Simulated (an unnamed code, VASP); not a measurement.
**AlSi3HO8 in two plane-wave programs**

One calculation is typed for both programs; each brings its own data sets. How far apart do they land? Of the first pair: The structure shown is the start of the unnamed-code relaxation below; VASP solves that cell, so the two are compared at the walk's first step.

Program: the unnamed code. Level of theory: plane waves, with VASP 6.6.1 beside it; PBE with D3(BJ). Results are calculated unless marked as measured.

## (1) Starting point

The cell holds 26 atoms: 6 Si, 2 Al, 2 H and 16 O. Cell: a = 6.848 Å, b = 6.848 Å, c = 6.848 Å, α = 90.0°, β = 90.0°, γ = 90.0°.

## (2) the unnamed code: relaxation, PBE with D3(BJ)

The unnamed code runs on its default PAW (the set named soft_2) files.

The two programs are compared at the cell with which this relaxation starts, whose forces are those of its first step.

input.yaml

```yaml
crystal:
  lattice:
    - [6.8483632945, 0.0, 0.0]
    - [0.0, 6.8483632945, 0.0]
    - [0.0, 0.0, 6.8483632945]
  atoms:
    - { symbol: Si, position: [0.378326, 0.391229, 0.493627] }
    - { symbol: Si, position: [0.293903, 0.931542, 0.477751] }
    - { symbol: Si, position: [0.767109, 0.071947, 0.175938] }
    - { symbol: Si, position: [0.413319, 0.65952, 0.814175] }
    - { symbol: Si, position: [0.648285, 0.65877, 0.217915] }
    - { symbol: Si, position: [0.164586, 0.901653, 0.029065] }
    - { symbol: Al, position: [0.399764, 0.256909, 0.972821] }
    - { symbol: Al, position: [0.035105, 0.420401, 0.261016] }
    - { symbol: H, position: [0.104896, 0.684434, 0.800429] }
    - { symbol: H, position: [0.997775, 0.038132, 0.588587] }
    - { symbol: O, position: [0.37223, 0.158464, 0.471022] }
    - { symbol: O, position: [0.654762, 0.890894, 0.274364] }
    - { symbol: O, position: [0.199631, 0.696823, 0.906962] }
    - { symbol: O, position: [0.423588, 0.428823, 0.73779] }
    - { symbol: O, position: [0.428061, 0.786375, 0.617967] }
    - { symbol: O, position: [0.866096, 0.587923, 0.206272] }
    - { symbol: O, position: [0.534653, 0.508304, 0.363802] }
    - { symbol: O, position: [0.881, 0.210006, 0.327714] }
    - { symbol: O, position: [0.1629, 0.483234, 0.483422] }
    - { symbol: O, position: [0.25757, 0.869191, 0.245523] }
    - { symbol: O, position: [0.23392, 0.3495, 0.127942] }
    - { symbol: O, position: [0.080308, 0.922934, 0.568707] }
    - { symbol: O, position: [0.561865, 0.66588, 0.991986] }
    - { symbol: O, position: [0.947768, 0.985555, 0.038301] }
    - { symbol: O, position: [0.626894, 0.194037, 0.038845] }
    - { symbol: O, position: [0.302708, 0.039563, 0.908348] }
  symmetry: { detect: false }
kpoints:
  mp_grid: { grid: [2, 2, 2] }
scf:
  occupations: { method: fermi_dirac, width: 0.05 }
hamiltonian:
  xc: pbe
  dispersion: d3bj
output:
  forces: true
  stress: true
relax:
  f_tol: 0.04
  max_steps: 150
  escape_saddle: false
  cell: { stress_tol: 0.6, fix: [shape] }
```

Run with:

```
$ dft run input.yaml --threads 4 --pin off --max-ram 10240MiB --backend cpu --events-out ev --progress --plain --runs-dir out
```

Numbers of over 12 decimals in the logs are rounded to 6 here.

The log of the run:

```text
Engine: dft, x86_64-unknown-linux-gnu
Pseudopotentials: kind: paw
Pseudopotential: Si, paw, valence charge 4, recommended cutoff 420 eV (normal), Si.paw
Pseudopotential: Al, paw, valence charge 3, recommended cutoff 420 eV (normal), Al.paw
Pseudopotential: H, paw, valence charge 1, recommended cutoff 420 eV (normal), H.paw
Pseudopotential: O, paw, valence charge 6, recommended cutoff 420 eV (normal), O.paw
Functional definition: PBE
  parameter kappa = 0.804
  parameter beta = 0.066725
  exchange = pbe_x(kappa = kappa, mu = beta*pi^2/3)
  correlation = pbe_c(beta = beta)
Crystal: 26 atoms, lattice volume = 321.189 Å³
Basis set: ecut = 420 eV, 6235 PW (Γ), exchange–correlation on 96×96×96 points (8 copies of the dense FFT grid, shifted against one another)
Bands: 90, of which v1, the nominal top of the filled ones, is band 64 counted from 1 (63 counted from 0)
Symmetry: 1 space group operations
k-points: 8
Non-local potential: Si, projectors of the file, l = 0: 2, l = 1: 2, l = 2: 2
Non-local potential: Al, projectors of the file, l = 0: 2, l = 1: 2, l = 2: 1
Non-local potential: H, projectors of the file, l = 0: 2, l = 1: 1
Non-local potential: O, projectors of the file, l = 0: 2, l = 1: 2, l = 2: 1
PAW form: soft (Blöchl's): semilocal exchange-correlation on the pseudo side does not see the compensation charge
PAW one-centre angular grid: Si, 110 points (default); XC on 64 Gauss nodes
PAW one-centre angular grid: Al, 110 points (default); XC on 64 Gauss nodes
PAW one-centre angular grid: H, 110 points (default); XC on 64 Gauss nodes
PAW one-centre angular grid: O, 110 points (default); XC on 64 Gauss nodes
Initial density: superposition of atomic densities (neutral atoms: chi_scale 0, normalization atom), corrected by the library's trained network
Initial wavefunctions: pseudopotential atomic-orbital guess
Functional: x = pbe(κ = 0.804, μ = 0.219515), c = pbe(β = 0.066725)
SCF iter   1: F=—  HF=-14026.397770 eV  |F-HF|=—  |Δ(HF+E_count)|=         —  Δρ=2.86e-3  dr2=2.61e-2  ethr=1.77e-3  ⟨swp⟩=6.6  Hψ=3544  notcnv=0  defer=97
preconditioner: auto → Resta (q_TF=auto, 2.340 Å⁻¹)  ε∞=3.0  [insulator: Δε(μ)=4.037 eV  Ē_g=16.438 eV  σ=0.050 eV  W_gap=1.00  n_scr=80 (ndim 8)  ℏωp=23.4 eV  f_vac=0.169  D(μ)=0.00/eV (n_scr^D=0)  ε∞_Penn≈3.0  vacuum switching on, ρ_ref=2.0e-2 e/Å³]
SCF iter   2: F=—  HF=-14026.397047 eV  |F-HF|=—  |Δ(HF+E_count)|=   7.23e-4  Δρ=1.41e-3  dr2=4.53e-3  ethr=2.04e-5  ⟨swp⟩=2.0  Hψ=1263  notcnv=0  defer=159
SCF iter   3: F=—  HF=-14026.397201 eV  |F-HF|=—  |Δ(HF+E_count)|=   1.54e-4  Δρ=5.51e-4  dr2=9.88e-4  ethr=3.54e-6  ⟨swp⟩=2.0  Hψ=994  notcnv=0  defer=159
SCF iter   4: F=—  HF=-14026.397146 eV  |F-HF|=—  |Δ(HF+E_count)|=   5.57e-5  Δρ=1.78e-4  dr2=7.66e-5  ethr=7.72e-7  ⟨swp⟩=2.0  Hψ=968  notcnv=0  defer=159
SCF iter   5: F=—  HF=-14026.397217 eV  |F-HF|=—  |Δ(HF+E_count)|=   7.12e-5  Δρ=6.63e-5  dr2=9.33e-6  ethr=5.99e-8  ⟨swp⟩=2.9  Hψ=976  notcnv=0  defer=159
SCF iter   6: F=—  HF=-14026.397219 eV  |F-HF|=—  |Δ(HF+E_count)|=   2.30e-6  Δρ=2.16e-5  dr2=1.06e-6  ethr=7.29e-9  ⟨swp⟩=2.2  Hψ=1074  notcnv=0  defer=159
SCF iter   7: F=—  HF=-14026.397219 eV  |F-HF|=—  |Δ(HF+E_count)|=   1.10e-7  Δρ=6.94e-6  dr2=1.10e-7  ethr=8.27e-10  ⟨swp⟩=2.2  Hψ=1052  notcnv=0  defer=159
SCF iter   8: F=-14026.397219 eV  HF=-14026.397219 eV  |F-HF|=3.84e-9  |Δ(HF+E_count)|=   3.65e-8  Δρ=2.05e-6  dr2=1.08e-8  ethr=7.81e-11  ⟨swp⟩=5.0  Hψ=2267  notcnv=0
SCF 1 converged in 8 iterations: F = -14026.397219 eV  dr2 = 1.08e-8
  greatest PAW one-centre occupation: 0.872 electrons in one spin orbital (limit 2), on the O atom at site 12 (counted from 0), in its partial waves of l = 0
relax step   1: F+E_penalty+E_count = -14026.39721939 eV  Δ(F+E_penalty+E_count) = +0.000e0 eV  max|allowed force component| = 3.950e0 eV/Å  Δτ_max = 0.0000 Å  P = +4.982 GPa  Ω = 321.189 Å³  fix = [alpha, beta, gamma, b/a, c/a]  reactions: b/a +0.371, c/a -3.753 GPa; alpha -3.959, beta +1.137, gamma +1.518 GPa/rad  (8 SCF iters, dr2 threshold 1.00e-7 eV, accepted)
[...]
relax step  10: F+E_penalty+E_count = -14028.21913366 eV  Δ(F+E_penalty+E_count) = -1.247e-3 eV  max|allowed force component| = 3.326e-2 eV/Å  Δτ_max = 0.0367 Å  P = -0.011 GPa  Ω = 319.203 Å³  energy of the carried Pulay correction = +7.480e-3 eV  fix = [alpha, beta, gamma, b/a, c/a]  reactions: b/a +0.650, c/a -1.756 GPa; alpha -3.983, beta -0.251, gamma +0.616 GPa/rad  (7 SCF iters, dr2 threshold 1.15e-7 eV, accepted)
[...]
relax step  11: F+E_penalty+E_count = -14028.21349630 eV  Δ(F+E_penalty+E_count) = +5.637e-3 eV  max|allowed force component| = 3.351e-2 eV/Å  Δτ_max = 0.0000 Å  P = -0.050 GPa  Ω = 319.203 Å³  fix = [alpha, beta, gamma, b/a, c/a]  reactions: b/a +0.656, c/a -1.756 GPa; alpha -3.998, beta -0.246, gamma +0.609 GPa/rad  stress off target by 4.96e-2 GPa on what of the cell is left free  SCF on the basis re-selected at this cell (its energy is not comparable with the rows above)  (3 SCF iters)
basis re-selected at this cell: Δ(F+E_penalty+E_count) = +5.637e-3 eV, ΔP = -0.039 GPa vs the last step (what re-selecting the basis moved, of the pressure what is left beyond the Pulay correction that the steps carried, after the strain that the cell walked since its last selection, with what the two solves' SCF thresholds leave and, on support functions, any second-order correction that the steps lacked; it is no m [...]
SCF converged after 3 iterations
Free energy (F): -14028.213496 eV
Harris-Foulkes:  -14028.213496 eV  (|F-HF|=7.77e-8)
Internal energy: -14028.213496 eV  (E = F + TS)
E sigma→0 (E₀):  -14028.213496 eV
Fermi energy:    5.097017 eV
--- Per-component energies (eV) ---
  E_band       = -572.968470
  E_kinetic    = 3195.345233
  E_local      = -8951.159356  (includes V_loc(G=0)·N_el)
  E_nonlocal   = 934.238105
  E_hartree    = 3371.464675
  E_xc         = -1619.929680
  E_vxc        = -1882.754093  (∫ρ·V_xc dr)
  E_paw        = -6556.043363  (= ΣΔE_a)
  E_vpaw       = -611.606745  (= ΣTr[D̂ρ^β])
  E_aug_tail   = 0.038542  (compensation charges beyond the density's cutoff)
  E_ewald      = -4398.682509
  E_disp       = -3.485144  (pairwise vdW)
  E_smearing   = -0.000000  (= −TS)
  E_closure    = 0.000000  (closes the sum)
  Σ components = -14028.213496   (vs F -14028.213496, Δ=0.00e0)
--- Forces (eV/Å), atoms counted from 1 ---
  atom   1  Si     0.00694486     0.01146421    -0.01107948
  atom   2  Si    -0.00279465    -0.00559637    -0.00823349
  atom   3  Si    -0.00021746    -0.01498412    -0.01571046
  atom   4  Si    -0.02918843    -0.01505675     0.01275699
  atom   5  Si     0.00450415    -0.00082220    -0.00436214
  atom   6  Si     0.01693513    -0.02585994    -0.01011235
  atom   7  Al    -0.01121837     0.00632575    -0.01203645
  atom   8  Al     0.00762940    -0.01426886     0.00553771
  atom   9  H     -0.00579420     0.01932682    -0.01558528
  atom  10  H      0.01743692    -0.01329288     0.02099887
  atom  11  O     -0.02445350     0.00029882     0.01741160
  atom  12  O     -0.00221056     0.00710292    -0.00099142
  atom  13  O      0.03351494    -0.00083257     0.00342673
  atom  14  O      0.00097748    -0.00165111     0.00340287
  atom  15  O      0.00816669     0.00736315     0.00306125
  atom  16  O     -0.01296082     0.00640853     0.00307535
  atom  17  O     -0.00125057    -0.00378892     0.01064609
  atom  18  O      0.00662211     0.01221527     0.00342049
  atom  19  O      0.01493592    -0.00956468    -0.00291743
  atom  20  O      0.00283316     0.00077501     0.00157857
  atom  21  O     -0.00079295     0.00774290    -0.00399935
  atom  22  O     -0.00756973     0.00813302    -0.01349060
  atom  23  O     -0.00535513     0.00688128    -0.00763744
  atom  24  O     -0.00710275     0.01727346     0.01120553
  atom  25  O      0.00508871    -0.00707489     0.00295582
  atom  26  O     -0.01466319     0.00147057     0.00670324
  max |Σ_I F_I| component: 2.52e-5 eV/Å
--- Stress (GPa, compression-positive) ---
        1.050412      -0.609215       0.246035
       -0.609210       0.606590       3.998437
        0.246045       3.998434      -1.805836
  P = ⅓ Tr σ = -0.0496 GPa (-0.496 kbar)
--- Relaxed structure (10 steps of the walk, 10 accepted, 1 SCFs on fresh bases) ---
  F+E_penalty+E_count = -14028.21349630 eV   max|allowed force component| = 3.351e-2 eV/Å   (the final SCF, on the basis selected at the relaxed cell)
  cell:  # Å, volume = 319.2030 Å³
    - [6.834221, 0, 0]
    - [0, 6.834221, 0]
    - [0, 0, 6.834221]
  atoms:
    - { symbol: Si, position: [0.377331, 0.389941, 0.491178] }
    - { symbol: Si, position: [0.286463, 0.941792, 0.484850] }
    - { symbol: Si, position: [0.776214, 0.070452, 0.179264] }
    - { symbol: Si, position: [0.406618, 0.662260, 0.811689] }
    - { symbol: Si, position: [0.659415, 0.653555, 0.214645] }
    - { symbol: Si, position: [0.163022, 0.915498, 0.043980] }
    - { symbol: Al, position: [0.408464, 0.257896, 0.971236] }
    - { symbol: Al, position: [0.035382, 0.403098, 0.272121] }
    - { symbol: H, position: [0.081207, 0.727637, 0.783923] }
    - { symbol: H, position: [0.978124, 0.026888, 0.525793] }
    - { symbol: O, position: [0.399439, 0.152694, 0.476408] }
    - { symbol: O, position: [0.663905, 0.883642, 0.284626] }
    - { symbol: O, position: [0.169381, 0.697016, 0.896835] }
    - { symbol: O, position: [0.428752, 0.426978, 0.742057] }
    - { symbol: O, position: [0.425700, 0.791872, 0.615651] }
    - { symbol: O, position: [0.876907, 0.578528, 0.182020] }
    - { symbol: O, position: [0.544064, 0.509562, 0.369541] }
    - { symbol: O, position: [0.901764, 0.188880, 0.342064] }
    - { symbol: O, position: [0.158845, 0.474899, 0.488616] }
    - { symbol: O, position: [0.246467, 0.862528, 0.260039] }
    - { symbol: O, position: [0.233695, 0.352943, 0.121717] }
    - { symbol: O, position: [0.073494, 0.940434, 0.594547] }
    - { symbol: O, position: [0.543943, 0.666677, 0.999334] }
    - { symbol: O, position: [0.937281, 0.973192, 0.024217] }
    - { symbol: O, position: [0.642196, 0.215518, 0.053163] }
    - { symbol: O, position: [0.318949, 0.027667, 0.910777] }
```

The job ended after 50 s (4 threads of Intel Xeon at 2.30GHz, shared host; peak memory 0.99 GiB).

In the SCF lines HF is the Harris–Foulkes energy and dr2 the Hartree energy of the density residual, in eV; the loop may stop once dr2 is under the threshold and the program's other checks hold. Hψ counts applications of the Hamiltonian.

(Part 1 of 2 ends here.)

[Lines on the potential files, build, host, timing and source positions are cut from VASP's logs without a mark.]

[Logs are printed without paths, hosts, clocks, repeated set-up lines and the standing remarks that a program may print on its own settings, such as how far it seeks lower states.]

[Hosts, paths, dates, database ids (printed as entryN), source tags and the programs' standing remarks are cut or masked in the printed files.]

[VASP runs that did not converge can be left out without a line of their own.]
